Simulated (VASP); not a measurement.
All values below come from PBEsol GGA, VASP's PBE PAW potentials (set 64) (plane waves; VASP).

Input for VASP

INCAR:
```
! general
SYSTEM   =  BeCo
PREC     =  Accurate
ENCUT    =  300
LREAL    =  F
LASPH    =  T

! electronic loop
EDIFF    =  1E-6
NELM     =  100
ALGO     =  Normal
LMAXMIX  =  4

! smearing
ISMEAR   =  -1
SIGMA    =  0.1

! functional
GGA      =  PS

! spin
ISPIN    =  2

! ions
ISIF     =  2

! output
LWAVE    =  F
LCHARG   =  F
LORBIT   =  11
```

### POSCAR
```
BeCo
1
    2.5717500000     0.0000000000     0.0000000000
    0.0000000000     2.5717500000     0.0000000000
    0.0000000000     0.0000000000     2.5717500000
Be Co
1 1
Direct
  0.0000000000   0.0000000000   0.0000000000
  0.5000000000   0.5000000000   0.5000000000
```

### KPOINTS
```
Automatic mesh
0
Gamma
4 4 4
0 0 0
```

POTCAR, in this order: Be Co (PBE.64 set). Program: vasp_std. The INCAR's line for the spin-polarised start is left out here.

Output of the run:

### OSZICAR
```
       N       E                     dE             d eps       ncg     rms          rms(c)
DAV:   1     0.186099429516E+02    0.18610E+02   -0.40862E+03   472   0.801E+02
DAV:   2    -0.141682579140E+02   -0.32778E+02   -0.30770E+02   449   0.150E+02
DAV:   3    -0.148269888488E+02   -0.65873E+00   -0.65356E+00   551   0.252E+01
DAV:   4    -0.148330068697E+02   -0.60180E-02   -0.60169E-02   479   0.221E+00
DAV:   5    -0.148332301444E+02   -0.22327E-03   -0.22326E-03   542   0.408E-01    0.174E+01
DAV:   6    -0.164156819513E+02   -0.15825E+01   -0.73003E+01   478   0.115E+02    0.183E+01
DAV:   7    -0.126708645161E+02    0.37448E+01   -0.38875E+01   473   0.660E+01    0.326E+00
DAV:   8    -0.126338488191E+02    0.37016E-01   -0.35548E-01   483   0.572E+00    0.173E+00
DAV:   9    -0.126172077889E+02    0.16641E-01   -0.46675E-02   593   0.201E+00    0.977E-01
DAV:  10    -0.126148547068E+02    0.23531E-02   -0.31380E-03   615   0.492E-01    0.420E-01
DAV:  11    -0.126144965445E+02    0.35816E-03   -0.14319E-03   592   0.350E-01    0.941E-02
DAV:  12    -0.126145000035E+02   -0.34589E-05   -0.53694E-05   479   0.742E-02    0.561E-02
DAV:  13    -0.126145117932E+02   -0.11790E-04   -0.19890E-05   515   0.457E-02    0.126E-02
DAV:  14    -0.126145140331E+02   -0.22399E-05   -0.28547E-06   288   0.177E-02    0.819E-03
DAV:  15    -0.126145147573E+02   -0.72423E-06   -0.12132E-06   240   0.118E-02
   1 F= -.12614515E+02 E0= -.12599654E+02  d E =-.297222E-01  mag=     0.0002
```

File OUTCAR:
```
------------------------ aborting loop because EDIFF is reached ----------------------------------------
  FORCE on cell =-STRESS in cart. coord.  units (eV):
  Direction    XX          YY          ZZ          XY          YZ          ZX
  --------------------------------------------------------------------------------------
  Total       -0.4692620     -0.4692620     -0.4692620      0.0000000      0.0000000     -0.0000000
  in kB      -44.2017798    -44.2017798    -44.2017798      0.0000000      0.0000000     -0.0000000
  external PRESSURE =     -44.2017798 kB  Pullay stress =       0.0000000 kB
  volume of cell :       17.01
      direct lattice vectors                 reciprocal lattice vectors
     2.571750000  0.000000000  0.000000000     0.388840284  0.000000000  0.000000000
     0.000000000  2.571750000  0.000000000     0.000000000  0.388840284  0.000000000
     0.000000000  0.000000000  2.571750000     0.000000000  0.000000000  0.388840284
 POSITION                                       TOTAL-FORCE (eV/Angst)
 -----------------------------------------------------------------------------------
      0.00000      0.00000      0.00000         0.000000      0.000000      0.000000
      1.28588      1.28588      1.28588         0.000000      0.000000      0.000000
 -----------------------------------------------------------------------------------
    total drift:                                0.000000      0.000000      0.000000
  FREE ENERGIE OF THE ION-ELECTRON SYSTEM (eV)
  ---------------------------------------------------
  free  energy   TOTEN  =       -12.6145147573 eV

  energy  without entropy=      -12.5847925421  energy(sigma->0) =      -12.59965365

 total charge

# of ion       s       p       d       tot
------------------------------------------
    1        0.465   0.749   0.000   1.214
    2        0.494   0.589   7.436   8.520
--------------------------------------------------
tot          0.959   1.339   7.436   9.734

 magnetization (x)

# of ion       s       p       d       tot
------------------------------------------
    1       -0.000  -0.000   0.000  -0.000
    2       -0.000  -0.000   0.001   0.001
--------------------------------------------------
tot         -0.000  -0.000   0.001   0.001
```
(Selected blocks of OUTCAR.)

At this cut-off the stress carries a Pulay error, which pulls relaxed volumes low.  The run has a spin-polarised start.

The structure comes from a computed database's BeCo entry (Pm-3m); how it stands against other phases isn't given here. The cell was not relaxed at this level. The k-mesh is coarse (spacing up to 0.61 per Å, 2π included), so the numbers may not be converged in it. The run is one of a series of settings (KPOINTS 4×4×4 Γ-centred mesh against the base run), some of them coarse on purpose.
